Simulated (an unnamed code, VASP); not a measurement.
## Cross-check of PbO2 between VASP and the unnamed code

One calculation is typed for both programs; each brings its own data sets. How far apart do they land? The structure shown is the end of the unnamed-code relaxation below.

Method: plane waves, with VASP 6.6.1 beside it; PBEsol, in the unnamed code.

**1. Starting point**

The cell holds 3 atoms: 1 Pb and 2 O. Cell: a = 3.368 Å, b = 3.368 Å, c = 28.700 Å, α = 90.0°, β = 90.0°, γ = 120.0°. It derives from PbO2. Vacuum lies along c.

As a file:

```cif
data_structure
_symmetry_space_group_name_H-M 'P 1'
_symmetry_Int_Tables_number 1
_cell_length_a 3.3677
_cell_length_b 3.3677
_cell_length_c 28.7000
_cell_angle_alpha 90.000
_cell_angle_beta 90.000
_cell_angle_gamma 120.000
_cell_volume 281.88
loop_
_atom_site_label
_atom_site_type_symbol
_atom_site_fract_x
_atom_site_fract_y
_atom_site_fract_z
_atom_site_occupancy
Pb1 Pb 0.55556 0.77778 0.34843 1
O2 O 0.88889 0.44444 0.38514 1
O3 O 0.22222 0.11111 0.31173 1
```

**2. The unnamed code: relaxation, PBEsol**

The unnamed code runs on its default PAW (the set named soft_2) files.

This run makes the geometry at which the two programs are then compared.

The input, input.yaml:

```yaml
crystal:
  lattice:
    - [3.3676563477, -4.8657e-06, 0.0]
    - [-1.6838323877, 2.9164916046, 0.0]
    - [0.0, 0.0, 28.7]
  atoms:
    - { symbol: Pb, position: [0.5555548226, 0.7777776477, 0.3484319713] }
    - { symbol: O, position: [0.8888907043, 0.4444454719, 0.3851375107] }
    - { symbol: O, position: [0.2222211397, 0.1111102138, 0.3117266852] }
  periodic: [true, true, false]
kpoints:
  mp_grid: { grid: [9, 9, 1] }
hamiltonian:
  xc: pbesol
scf:
  occupations: { method: fixed }
output:
  forces: true
  stress: true
  eigenvalues: true
relax:
  adjacent_minimum: "off"
  f_tol: 0.001
  max_steps: 60
  cell: { stress_2d_tol: 0.002 }
```

Started as:

```
dft run input.yaml --threads 8 --pin off --max-ram 14336MiB --backend cpu --events-out ev --progress --plain --runs-dir out
```

Numbers of over 12 decimals in the logs are rounded to 6 here.

Log:

```text
Warning: the atoms were moved onto the symmetric positions of the space group found under crystal.symmetry.tolerance 1.0e-5 (fractional; no operation is sought that the atoms, as they stand in a round, miss by more than twice it, and no atom is moved by as much as it), and the run uses the moved positions. Before a round's move an operation carried an atom to 7.32e-6 Å from where it should land, the largest such dist [...]
Engine: dft, aarch64-unknown-linux-gnu
Pseudopotentials: kind: paw
Pseudopotential: Pb, paw, valence charge 14, recommended cutoff 420 eV (normal), Pb.paw
Pseudopotential: O, paw, valence charge 6, recommended cutoff 420 eV (normal), O.paw
Functional definition: PBEsol
  exchange = pbesol_x
  correlation = pbesol_c
Crystal: 3 atoms, lattice volume = 281.884 Å³
Basis set: ecut = 420 eV, 5555 PW (Γ), exchange–correlation on 48×48×384 points (8 copies of the dense FFT grid, shifted against one another)
Bands: 17, of which v1, the nominal top of the filled ones, is band 13 counted from 1 (12 counted from 0)
Symmetry: 12 space group operations
Space group: P-3m1 (ITA 164), of the structure as read, at distance tolerance 6.6e-5 Å
k-points: 12 of 81
Non-local potential: Pb, projectors of the file, l = 0: 2, l = 1: 2, l = 2: 2, l = 3: 2
Non-local potential: O, projectors of the file, l = 0: 2, l = 1: 2, l = 2: 1
PAW form: soft (Blöchl's): semilocal exchange-correlation on the pseudo side does not see the compensation charge
PAW frozen core: Pb, regenerated for the run's functional, and the local potential with it (the file was generated under x = pbe(κ = 0.804, μ = 0.219515), c = pbe(β = 0.066725))
PAW frozen core: O, regenerated for the run's functional, and the local potential with it (the file was generated under x = pbe(κ = 0.804, μ = 0.219515), c = pbe(β = 0.066725))
PAW one-centre angular grid: Pb, 590 points (default); XC on 64 Gauss nodes
PAW one-centre angular grid: O, 110 points (default); XC on 64 Gauss nodes
Initial density: superposition of atomic densities (neutral atoms: chi_scale 0, normalization atom), corrected by the library's trained network
Initial wavefunctions: pseudopotential atomic-orbital guess
Functional: x = pbesol(κ = 0.804, μ = 0.123457), c = pbesol(β = 0.046)
SCF iter   1: F=—  HF=-12873.806206 eV  |F-HF|=—  |Δ(HF+E_count)|=         —  Δρ=5.86e-3  dr2=9.00e-2  ethr=1.77e-3  ⟨swp⟩=7.5  Hψ=1358  notcnv=0  defer=24
preconditioner: auto → none  [insulator: Δε(μ)=1.358 eV  Ē_g=16.421 eV  n_scr=16 (ndim 8)  ℏωp=11.3 eV  f_vac=0.820  ε∞_Penn≈1.5]
SCF iter   2: F=—  HF=-12873.793614 eV  |F-HF|=—  |Δ(HF+E_count)|=   1.26e-2  Δρ=3.76e-3  dr2=3.36e-2  ethr=3.46e-4  ⟨swp⟩=3.8  Hψ=593  notcnv=0  defer=24
SCF iter   3: F=—  HF=-12873.784199 eV  |F-HF|=—  |Δ(HF+E_count)|=   9.41e-3  Δρ=5.75e-4  dr2=5.59e-4  ethr=1.29e-4  ⟨swp⟩=3.2  Hψ=413  notcnv=0  defer=24
SCF iter   4: F=—  HF=-12873.784666 eV  |F-HF|=—  |Δ(HF+E_count)|=   4.67e-4  Δρ=2.07e-4  dr2=1.04e-4  ethr=2.15e-6  ⟨swp⟩=3.0  Hψ=527  notcnv=0  defer=24
SCF iter   5: F=—  HF=-12873.784645 eV  |F-HF|=—  |Δ(HF+E_count)|=   2.10e-5  Δρ=4.31e-5  dr2=3.56e-6  ethr=3.98e-7  ⟨swp⟩=3.2  Hψ=469  notcnv=0  defer=24
SCF iter   6: F=—  HF=-12873.784609 eV  |F-HF|=—  |Δ(HF+E_count)|=   3.59e-5  Δρ=2.03e-5  dr2=1.06e-6  ethr=1.37e-8  ⟨swp⟩=4.2  Hψ=471  notcnv=0  defer=24
iter 7 did not close the SCF: its close was put off until two iterations running show no level that it waits for move by more than its bar (scf_convergence_deferred on its scf_iter line)
SCF iter   7: F=-12873.784609 eV  HF=-12873.784609 eV  |F-HF|=1.24e-8  |Δ(HF+E_count)|=   1.42e-7  Δρ=3.16e-6  dr2=3.24e-8  ethr=3.85e-10  ⟨swp⟩=20.8  Hψ=2265  notcnv=0
iter 8 did not close the SCF: its close was put off until two iterations running show no level that it waits for move by more than its bar (scf_convergence_deferred on its scf_iter line)
SCF iter   8: F=-12873.784609 eV  HF=-12873.784609 eV  |F-HF|=5.21e-9  |Δ(HF+E_count)|=   2.97e-8  Δρ=1.64e-6  dr2=6.60e-9  ethr=1.25e-10  ⟨swp⟩=8.5  Hψ=1014  notcnv=0
SCF iter   9: F=-12873.784609 eV  HF=-12873.784609 eV  |F-HF|=4.00e-11  |Δ(HF+E_count)|=   2.26e-9  Δρ=1.50e-7  dr2=4.91e-11  ethr=2.54e-11  ⟨swp⟩=4.7  Hψ=956  notcnv=0
SCF 1 converged in 9 iterations: F = -12873.784609 eV  dr2 = 4.91e-11
  greatest PAW one-centre occupation: 0.988 electrons in one spin orbital (limit 2), on the Pb atom at site 0 (counted from 0), in its partial waves of l = 2
relax step   1: F+E_penalty+E_count = -12873.78460917 eV  Δ(F+E_penalty+E_count) = +0.000e0 eV  max|allowed force component| = 4.562e-5 eV/Å  Δτ_max = 0.0000 Å  P = +0.002 N/m  Ω = 281.884 Å³  fix = [c, alpha, beta]  reactions: c +0.000 N/m  (9 SCF iters, dr2 threshold 1.00e-7 eV, accepted)
Initial density: handed on by an earlier stage of this run
Initial wavefunctions: pseudopotential atomic-orbital guess (no wavefunctions were taken with the density)
iter 1 solved again at ethr=1.07e-7 eV; its pass at ethr=3.10e-3 eV (dr2=2.78e-5 eV) is discarded
SCF iter   1: F=—  HF=-12873.784646 eV  |F-HF|=—  |Δ(HF+E_count)|=         —  Δρ=7.09e-7  dr2=6.60e-10  ethr=1.07e-7  ⟨swp⟩=6.9  Hψ=2430  notcnv=0  defer=24
eigensolver tolerance schedule: the retry pair's looser diagonalisation over-reported the residual by 42141.34 of it (diagonalisation noise at an unbounded share of the residual, at the tolerance the schedule requests for it); recorded, not acted on — ethr = c·dr2/N_el stays at c = 1.0e-1
preconditioner: auto → none  [insulator: Δε(μ)=1.435 eV  Ē_g=16.423 eV  n_scr=16 (ndim 8)  ℏωp=11.3 eV  f_vac=0.820  ε∞_Penn≈1.5]
SCF iter   2: F=—  HF=-12873.784609 eV  |F-HF|=—  |Δ(HF+E_count)|=   3.65e-5  Δρ=7.87e-7  dr2=1.12e-9  ethr=2.54e-12  ⟨swp⟩=8.6  Hψ=995  notcnv=0  defer=24
SCF iter   3: F=—  HF=-12873.784609 eV  |F-HF|=—  |Δ(HF+E_count)|=  2.69e-10  Δρ=3.62e-7  dr2=1.79e-10  ethr=2.54e-12  ⟨swp⟩=2.5  Hψ=305  notcnv=0  defer=24
SCF iter   4: F=—  HF=-12873.784609 eV  |F-HF|=—  |Δ(HF+E_count)|=  4.37e-11  Δρ=2.34e-7  dr2=7.17e-11  ethr=6.87e-13 (applied; sched 1.00e-12)  ⟨swp⟩=2.2  Hψ=332  notcnv=0  defer=24
SCF iter   5: F=—  HF=-12873.784609 eV  |F-HF|=—  |Δ(HF+E_count)|=  5.46e-12  Δρ=7.67e-8  dr2=8.02e-12  ethr=2.76e-13 (applied; sched 1.00e-12)  ⟨swp⟩=2.8  Hψ=373  notcnv=0  defer=24
SCF iter   6: F=—  HF=-12873.784609 eV  |F-HF|=—  |Δ(HF+E_count)|=  5.46e-12  Δρ=2.31e-8  dr2=7.17e-13  ethr=3.08e-14 (applied; sched 1.00e-12)  ⟨swp⟩=3.1  Hψ=418  notcnv=0  defer=24
SCF iter   7: F=—  HF=-12873.784609 eV  |F-HF|=—  |Δ(HF+E_count)|=  3.64e-12  Δρ=1.78e-8  dr2=4.19e-13  ethr=2.76e-15 (applied; sched 1.00e-12)  ⟨swp⟩=2.6  Hψ=387  notcnv=0  defer=24
SCF iter   8: F=-12873.784609 eV  HF=-12873.784609 eV  |F-HF|=1.09e-11  |Δ(HF+E_count)|=  2.00e-11  Δρ=6.64e-9  dr2=5.72e-14  ethr=1.00e-12  ⟨swp⟩=20.3  Hψ=1952  notcnv=0
SCF 2 converged in 8 iterations: F = -12873.784609 eV  dr2 = 5.72e-14
relax step   2: F+E_penalty+E_count = -12873.78460917 eV  Δ(F+E_penalty+E_count) = +2.547e-11 eV  max|allowed force component| = 4.337e-5 eV/Å  Δτ_max = 0.0000 Å  P = +0.002 N/m  Ω = 281.884 Å³  fix = [c, alpha, beta]  reactions: c +0.000 N/m  stress off target by 1.79e-3 N/m on what of the cell is left free  SCF on the basis re-selected at this cell (its energy is not comparable with the rows above)  (8 SCF iters)
basis re-selected at this cell: Δ(F+E_penalty+E_count) = +2.547e-11 eV, ΔP = +0.000 N/m vs the last step (what re-selecting the basis moved, of the pressure what is left beyond the Pulay correction that the steps carried, after the strain that the cell walked since its last selection, with what the two solves' SCF thresholds leave and, on support functions, any second-order correction that the steps lacked; it is no  [...]
SCF converged after 8 iterations
Free energy (F): -12873.784609 eV
Harris-Foulkes:  -12873.784609 eV  (|F-HF|=1.09e-11)
Internal energy: -12873.784609 eV  (E = F + TS)
E sigma→0 (E₀):  -12873.784609 eV
Fermi energy:    -8.159963 eV
--- Per-component energies (eV) ---
  E_band       = -451.485362
  E_kinetic    = 638.185165
  E_local      = -40073.265143  (includes V_loc(G=0)·N_el)
  E_nonlocal   = 453.831011
  E_hartree    = 19633.474389
  E_xc         = -359.752168
  E_vxc        = -313.901042  (∫ρ·V_xc dr)
  E_paw        = -10570.685994  (= ΣΔE_a)
  E_vpaw       = -423.288826  (= ΣTr[D̂ρ^β])
  E_aug_tail   = 0.004689  (compensation charges beyond the density's cutoff)
  E_ewald      = 17404.290750
  E_core_change = 0.132692  (= ΣΔE_core)
  E_smearing   = -0.000000  (= −TS)
  E_closure    = 0.000000  (closes the sum)
  Σ components = -12873.784609   (vs F -12873.784609, Δ=0.00e0)
--- Forces (eV/Å), atoms counted from 1 ---
  atom   1  Pb     0.00000000     0.00000000     0.00000000
  atom   2  O     -0.00000000    -0.00000000    -0.00004337
  atom   3  O      0.00000000    -0.00000000     0.00004337
  max |Σ_I F_I| component: 1.39e-17 eV/Å
--- 2D stress c σ (N/m, compression-positive) ---
        0.001786      -0.000000       0.000000
       -0.000000       0.001786       0.000000
        0.000000       0.000000       0.000000
  P = ½ c Tr σ = 0.0018 N/m
--- Band table (eV; the first three rows and the last of 12) ---
  k-point 0: bands = [... 9 lower, -9.3775, -8.7585, -8.4621, -8.4621, -6.7250, -2.9275, -0.2327, -0.1431]
  k-point 1: bands = [... 9 lower, -9.5530, -8.8993, -8.5158, -8.4452, -6.2919, -2.5087, -0.0987, 0.0806]
  k-point 2: bands = [... 9 lower, -9.9889, -9.1427, -8.4444, -8.3950, -5.4677, -1.7313, 0.0364, 0.7494]
  k-point 11: bands = [... 9 lower, -11.2132, -10.5027, -8.2483, -8.2483, -4.1143, 0.8936, 1.1733, 1.1733]
--- Relaxed structure (1 steps of the walk, 1 accepted, 1 SCFs on fresh bases) ---
  F+E_penalty+E_count = -12873.78460917 eV   max|allowed force component| = 4.337e-5 eV/Å   (the final SCF, on the basis selected at the relaxed cell)
  cell:  # Å, volume = 281.8837 Å³
    - [3.367664, 2.7397313486220458e-11, 0.0]
    - [-1.683832, 2.916483, 0.0]
    - [0.0, 0.0, 28.7]
  atoms:
    - { symbol: Pb, position: [0.555556, 0.777778, 0.348432] }
    - { symbol: O, position: [0.888889, 0.444444, 0.385137] }
    - { symbol: O, position: [0.222222, 0.111111, 0.311727] }
```

It took 2.8 s on 8 threads of Arm Neoverse V1, shared host.

(Continued in part 2 of 2.)

[Lines on the potential files, build, host, timing and source positions are cut from VASP's logs without a mark.]

[Logs are printed without paths, hosts, clocks, repeated set-up lines and the standing remarks that a program may print on its own settings, such as how far it seeks lower states.]

[Hosts, paths, dates, database ids (printed as entryN), source tags and the programs' standing remarks are cut or masked in the printed files.]

[VASP runs that did not converge can be left out without a line of their own.]
